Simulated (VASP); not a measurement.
# TiAs in VASP: further runs, part 2 of 2

VASP 6.6.1. Earlier steps stand in the parts before.

### 3 Single point, PBE

Contents of INCAR:

```
SYSTEM = TiAs
PREC     = Accurate       ! precision mode
ENCUT    = 500            ! plane-wave cutoff, eV
EDIFF    = 1E-6           ! SCF threshold, eV
ISMEAR   = -1             ! smearing method
SIGMA    = 0.05           ! smearing width, eV
LREAL    = .False.        ! projectors in reciprocal space
LASPH    = .True.         ! aspherical terms in the spheres
NELM     = 120            ! most SCF steps
ALGO     = Normal         ! electronic algorithm
ISIF     = 2              ! what is computed and relaxed
LWAVE    = .False.        ! write WAVECAR
LCHARG   = .True.         ! write CHGCAR
GGA      = PE             ! functional
LELF     = .True.         ! ELF
LVHAR    = .True.       
NBANDS   = 16             ! bands
GGA_COMPAT= .False.
```

Contents of KPOINTS:

```
Automatic mesh
0
Gamma
  8 8 8
  0 0 0
```

Contents of POSCAR:

```
TiAs
1.0
    0.0000000000      2.8815700000      2.8815700000
    2.8815700000      0.0000000000      2.8815700000
    2.8815700000      2.8815700000      0.0000000000
Ti As
1 1
Direct
    0.0000000000      0.0000000000      0.0000000000
    0.7500000000      0.7500000000      0.7500000000
```

Potentials or basis: VASP PAW PBE potentials, release 64 (Ti_sv, As).

Command:

```
$ cat potpaw_PBE.64/Ti_sv/POTCAR potpaw_PBE.64/As/POTCAR > POTCAR
$ mpirun -np 1 vasp_std > vasp.out
```

OUTCAR:

```text
SYSTEM = TiAs
   PREC = Accurate
   ENCUT = 500
   EDIFF = 1E-6
   ISMEAR = -1
   LREAL = .False.
   LASPH = .True.
   NELM = 120
   ISIF = 2
   GGA = PE

 ion  position               nearest neighbor table
   1  0.000  0.000  0.000-   2 2.50   2 2.50   2 2.50   2 2.50
   2  0.750  0.750  0.750-   1 2.50   1 2.50   1 2.50   1 2.50

  LATTYP: Found a face centered cubic cell.
 ALAT       =     5.7631400000

  Lattice vectors:

 A1 = (   0.0000000000,   2.8815700000,   2.8815700000)
 A2 = (   2.8815700000,   0.0000000000,   2.8815700000)
 A3 = (   2.8815700000,   2.8815700000,   0.0000000000)

Analysis of symmetry for initial positions (statically):
=====================================================================
 Subroutine PRICEL returns:
 Original cell was already a primitive cell.

 Routine SETGRP: Setting up the symmetry group for a
 face centered cubic supercell.

 Subroutine GETGRP returns: Found 24 space group operations
 (whereof 24 operations were pure point group operations)
 out of a pool of 48 trial point group operations.

The static configuration has the point symmetry T_d .

Analysis of symmetry for dynamics (positions and initial velocities):
=====================================================================
 Subroutine PRICEL returns:
 Original cell was already a primitive cell.

 Routine SETGRP: Setting up the symmetry group for a
 face centered cubic supercell.

 Subroutine GETGRP returns: Found 24 space group operations
 (whereof 24 operations were pure point group operations)
 out of a pool of 48 trial point group operations.

The dynamic configuration has the point symmetry T_d .

 Subroutine INISYM returns: Found 24 space group operations
 (whereof 24 operations are pure point group operations),
 and found     1 'primitive' translations

----------------------------------------------------------------------------------------

                                     Primitive cell

  volume of cell :      47.8539

  direct lattice vectors                    reciprocal lattice vectors
     0.000000000  2.881570000  2.881570000    -0.173516521  0.173516521  0.173516521
     2.881570000  0.000000000  2.881570000     0.173516521 -0.173516521  0.173516521
     2.881570000  2.881570000  0.000000000     0.173516521  0.173516521 -0.173516521

  length of vectors
     4.075155375  4.075155375  4.075155375     0.300539429  0.300539429  0.300539429

  position of ions in fractional coordinates (direct lattice)
     0.000000000  0.000000000  0.000000000
     0.750000000  0.750000000  0.750000000

  ion indices of the primitive-cell ions
   primitive index   ion index
                 1           1
                 2           2

----------------------------------------------------------------------------------------

 KPOINTS: Automatic mesh

Automatic generation of k-mesh.
 Grid dimensions read from file:
 generate k-points for:    8    8    8

 Generating k-lattice:

  Cartesian coordinates                     Fractional coordinates (reciprocal lattice)
    -0.021689565  0.021689565  0.021689565     0.125000000  0.000000000  0.000000000
     0.021689565 -0.021689565  0.021689565     0.000000000  0.125000000  0.000000000
     0.021689565  0.021689565 -0.021689565     0.000000000  0.000000000  0.125000000

  Length of vectors
     0.037567429  0.037567429  0.037567429

  Shift w.r.t. Gamma in fractional coordinates (k-lattice)
     0.000000000  0.000000000  0.000000000

 Subroutine IBZKPT returns following result:
 ===========================================

 Found     29 irreducible k-points:

 Following reciprocal coordinates:
            Coordinates               Weight
  0.000000  0.000000  0.000000      1.000000
  0.125000  0.000000  0.000000      8.000000
  0.250000  0.000000  0.000000      8.000000
  0.375000  0.000000  0.000000      8.000000
  0.500000  0.000000  0.000000      4.000000
  0.125000  0.125000  0.000000      6.000000
[... 16 lines left out ...]
  0.500000  0.250000  0.125000     48.000000
 -0.375000  0.250000  0.125000     24.000000
 [... further k-points ...]
   k-points           NKPTS =     29   k-points in BZ     NKDIM =     29   number of bands    NBANDS=     16
   number of dos      NEDOS =    301   number of ions     NIONS =      2
   total plane-waves  NPLWV =  27000
   dimension x,y,z NGX =    30 NGY =   30 NGZ =   30
   dimension x,y,z NGXF=    60 NGYF=   60 NGZF=   60
   ions per type =               1   1
   NGX,Y,Z   is equivalent  to a cutoff of  12.24, 12.24, 12.24 a.u.
   NGXF,Y,Z  is equivalent  to a cutoff of  24.48, 24.48, 24.48 a.u.
 SYSTEM =  TiAs
   PREC   = accura    normal or accurate (medium, high low for compatibility)
   ISTART =      0    job   : 0-new  1-cont  2-samecut
   ICHARG =      2    charge: 1-file 2-atom 10-const
   ISPIN  =      1    spin polarized calculation?
   LNONCOLLINEAR =      F non collinear calculations
   LSORBIT =      F    spin-orbit coupling
   LASPH  =      T    aspherical Exc in radial PAW
   ENCUT  =  500.0 eV  36.75 Ry    6.06 a.u.   7.43  7.43  7.43*2*pi/ulx,y,z
   NELM   =    120;   NELMIN=  2; NELMDL= -5     # of ELM steps
   EDIFF  = 0.1E-05   stopping-criterion for ELM
   LREAL  =      F    real-space projection
   EDIFFG = 0.1E-04   stopping-criterion for IOM
   NSW    =      0    number of steps for IOM
   IBRION =     -1    ionic relax: 0-MD 1-quasi-New 2-CG
   NFREE  =      0    steps in history (QN), initial steepest desc. (CG)
   ISIF   =      2    stress and relaxation
   ISYM   =      2    0-nonsym 1-usesym 2-fastsym
   POTIM  = 0.5000    time-step for ionic-motion
   TEBEG  =    0.0;   TEEND  =   0.0 temperature during run
   PSTRESS=    0.0 pullay stress
   NELECT =      17.0000    total number of electrons
   NUPDOWN=      -1.0000    fix difference up-down
   EMIN   =  10.00;   EMAX   =-10.00  energy-range for DOS
   EFERMI =   0.00;   METHOD = LEGACY
   ISMEAR =    -1;   SIGMA  =   0.05  broadening in eV -4-tet -1-fermi 0-gaus
   EFERMI_NEDOS =   21; number of points for ismear=-14 and -15
   IALGO  =     38    algorithm
   IMIX   =      4    mixing-type and parameters
     AMIX     =   0.40;   BMIX     =  1.00
     AMIX_MAG =   1.60;   BMIX_MAG =  1.00
  volume/ion in A,a.u.               =      23.93       161.47
  Fermi-wavevector in a.u.,A,eV,Ry     =   1.159450  2.191042 18.290638  1.344324
  Thomas-Fermi vector in A             =   2.296042
   LORBIT       =      0    0 simple, 1 ext, 2 COOP (PROOUT), +10 PAW based schemes
   GGA     = PE    functional components
   LHFCALC =     F    Hartree Fock is set to
   AEXX    =    0.0000 exact exchange contribution
   IVDW    =     0    specifies the selected vdW correction
   LEPSILON=     F    determine dielectric tensor
   LRPA    =     F    only Hartree local field effects (RPA)
 non-spin polarized calculation
  energy-cutoff  :      500.00
  volume of cell :       47.85
 maximum number of plane-waves:      1243
 NGX is ok and might be reduce to    30
   NGX = 15   NGY = 15   NGZ = 15

 number of electron      16.9999992 magnetization

 Free energy of the ion-electron system (eV)
  ---------------------------------------------------
  ext. energy  EPLUGINS =         0.00000000
  ---------------------------------------------------
  free energy    TOTEN  =       -13.08135554 eV

  energy without entropy =      -13.06228867  energy(sigma->0) =      -13.07182211

 E-fermi :   4.6189     XC(G=0):  -9.5050

 val. band max:        4.6099946304   @ k =   0.3750   0.2500   0.1250
 cond. band min:       4.6696934003   @ k =  -0.3750   0.2500   0.1250
 fundamental gap:      0.0596987699
 Fermi energy:         4.6189439290

 k-point     1 :       0.0000    0.0000    0.0000
  band No.  band energies     occupation
      1     -53.0117      2.00000
      2     -29.2633      2.00000
      3     -29.2633      2.00000
      4     -29.2633      2.00000
      5      -6.8455      2.00000
      6       2.1095      2.00000
[... 8 lines left out ...]
     15      11.9732      0.00000
     16      11.9732      0.00000
[... 419 lines left out ...]
 k-point    24 :      -0.3750    0.2500    0.1250
  band No.  band energies     occupation
      1     -53.0096      2.00000
      2     -29.2887      2.00000
      3     -29.2742      2.00000
      4     -29.2698      2.00000
      5      -5.7802      2.00000
      6       0.8730      2.00000
[... 8 lines left out ...]
     15      11.9044      0.00000
     16      13.5737      0.00000

 [... further k-points ...]

------------------------ aborting loop because EDIFF is reached ----------------------------------------

  FORCE on cell =-STRESS in cart. coord.  units (eV):
  Direction    XX          YY          ZZ          XY          YZ          ZX
  --------------------------------------------------------------------------------------
  -------------------------------------------------------------------------------------
  Total        0.0679498      0.0679498      0.0679498      0.0000000      0.0000000      0.0000000
  in kB        2.2749999      2.2749999      2.2749999      0.0000000      0.0000000      0.0000000
  external PRESSURE =       2.2749999 kB  Pullay stress =       0.0000000 kB

 VOLUME and BASIS-vectors are now :
 -----------------------------------------------------------------------------
  energy-cutoff  :      500.00
  volume of cell :       47.85
      direct lattice vectors                 reciprocal lattice vectors
     0.000000000  2.881570000  2.881570000    -0.173516521  0.173516521  0.173516521
     2.881570000  0.000000000  2.881570000     0.173516521 -0.173516521  0.173516521
     2.881570000  2.881570000  0.000000000     0.173516521  0.173516521 -0.173516521

 POSITION                                       TOTAL-FORCE (eV/Angst)
 -----------------------------------------------------------------------------------
      0.00000      0.00000      0.00000         0.000000      0.000000      0.000000
      4.32235      4.32235      4.32235        -0.000000     -0.000000     -0.000000
 -----------------------------------------------------------------------------------
    total drift:                               -0.000000     -0.000000     -0.000000

  FREE ENERGIE OF THE ION-ELECTRON SYSTEM (eV)
  ---------------------------------------------------
  free  energy   TOTEN  =       -13.0813555439 eV

  energy  without entropy=      -13.0622886671  energy(sigma->0) =      -13.07182211
```

It took 25 s on 1 thread of Intel Xeon (Emerald Rapids), shared host; peak memory 0.18 GiB.

What came out:

```
Free energy            : -13.0814 eV
Pressure               : 0.2 GPa
Band gap on the k mesh : zero (an odd number of electrons rules out a gap without spin polarisation)
```

Caveat: an odd number of electrons without spin polarisation forces a metal; a magnetic or distorted state may lie lower.

### 4 Single point, PBE

Contents of INCAR:

```
SYSTEM = TiAs
PREC = Accurate ; ENCUT = 500
EDIFF = 1E-6 ; ISMEAR = -1
SIGMA = 0.04 ; LREAL = .False.
LASPH = .True. ; NELM = 120
ALGO = Normal ; ISIF = 2
LWAVE = .False. ; LCHARG = .False.
GGA = PE ; NBANDS = 16
GGA_COMPAT = .False.
```

Contents of KPOINTS:

```
Automatic mesh
0
Gamma
  5 5 5
  0 0 0
```

POSCAR is that of step 3.

Command:

```
$ cat potpaw_PBE.64/Ti_sv/POTCAR potpaw_PBE.64/As/POTCAR > POTCAR
$ mpirun -np 1 vasp_std > vasp.out
```

Wall time 7.4 s (1 thread of Intel Xeon (Emerald Rapids), shared host); peak memory 0.16 GiB.

The run converged. Its results:

```yaml
Free_energy: -13.0725 eV
Pressure: 0.1 GPa
Band_gap_on_the_k_mesh: zero (an odd number of electrons rules out a gap without spin polarisation)
```

Levels at points of the mesh, in eV from the Fermi level:
```
           k point  band 5  band 6  band 7  band 8  band 9  band 10  band 11  band 12
(0.00, 0.00, 0.00)  -11.46   -2.50   -2.50   -2.50    0.40     0.40     2.86     4.52
```

Caveat: the k points lie up to 0.38 Å⁻¹ apart, too coarse for converged energies and pressures of a metal; an odd number of electrons without spin polarisation forces a metal; a magnetic or distorted state may lie lower.

### 5 Summary

```csv
cell,k mesh,smearing,gap on the mesh (eV),pressure (GPa)
"as given, atomic positions A",8 × 8 × 8,fermi-dirac 0.05 eV,none,0.4
"as given, atomic positions B",8 × 8 × 8,fermi-dirac 0.05 eV,none,0.2
"as given, atomic positions B",5 × 5 × 5,fermi-dirac 0.04 eV,none,0.1
```

Alike in all rows: task single point; level PBE; potentials or basis VASP PAW PBE potentials, release 64 (Ti_sv, As); no spin polarisation; cutoff (eV) 500.

Caveats: some runs use coarse meshes; an odd number of electrons without spin polarisation forces a metal; a magnetic or distorted state may lie lower.

Total energies depend on the potentials used, so only differences within one code and one set of settings carry meaning.

The gap in the log of VASP goes by the Fermi energy; the results here count the filled bands.